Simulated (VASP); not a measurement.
VASP runs on Be (hcp) share one base input (PBE GGA, plane waves, VASP's PBE PAW potentials (set 64)) and change the settings named in each case.

INCAR:
```
! general
SYSTEM = Be
PREC   = Accurate
ENCUT  = 400
LREAL  = .FALSE.   ! projection in real space or not
LASPH  = .TRUE.   ! aspherical one-centre terms

! electronic loop
EDIFF  = 1E-6   ! SCF stop (eV)
NELM   = 100   ! most electronic steps
ALGO   = Normal   ! blocked Davidson

! smearing
ISMEAR = 1   ! Methfessel-Paxton
SIGMA  = 0.1

! functional
GGA    = PE

! ions
ISIF   = 2

! output
LWAVE  = .FALSE.
LCHARG = .FALSE.
```

### POSCAR
```
Be
1
    1.1679000000    -2.0228620000     0.0000000000
    1.1679000000     2.0228620000     0.0000000000
    0.0000000000     0.0000000000     3.6516000000
Be
2
Direct
  0.3333330000   0.6666670000   0.2500000000
  0.6666670000   0.3333330000   0.7500000000
```

KPOINTS:
```
Automatic mesh
0
Gamma
16 16 9
0 0 0
```

POTCAR, in this order: Be (PBE.64 set). Program: vasp_std.

```tsv
change	E(σ→0) (eV/atom)	−TS (eV)
base run	-3.7473	-0.0001
ISMEAR = 0, NELECT = 3.5, SIGMA = 0.05	-5.1107	-0.0003
ISMEAR = 0, NELECT = 3.9, SIGMA = 0.05	-4.0446	-0.0009
ISMEAR = 0, NELECT = 3.98, SIGMA = 0.05	-3.8092	-0.0002
ISMEAR = 0, NELECT = 4.02, SIGMA = 0.05	-3.6832	-0.0001
ISMEAR = 0, NELECT = 4.1, SIGMA = 0.05	(withheld)	-0.0004
ISMEAR = 0, NELECT = 4.5, SIGMA = 0.05	-1.9303	-0.0010
```

**Question.** What belongs in the gap?

**Answer.** 
- ISMEAR = 0, NELECT = 4.1, SIGMA = 0.05, E(σ→0) (eV/atom): -3.4055

Charged cells carry a uniform compensating background. Their total energies depend on the arbitrary zero of the electrostatic potential, so the fall in energy as electrons are removed doesn't mean that the charged crystal is more stable.

Left out are runs that ran out of time, are held back, or changed the cell or the kind of run, fixed moments of cells without a moment, rows past the twelfth, gaps on odd meshes, pressures of charged cells and columns that move by less than the noise.

The compound is Be in the hcp structure. The cell was not relaxed at this level.
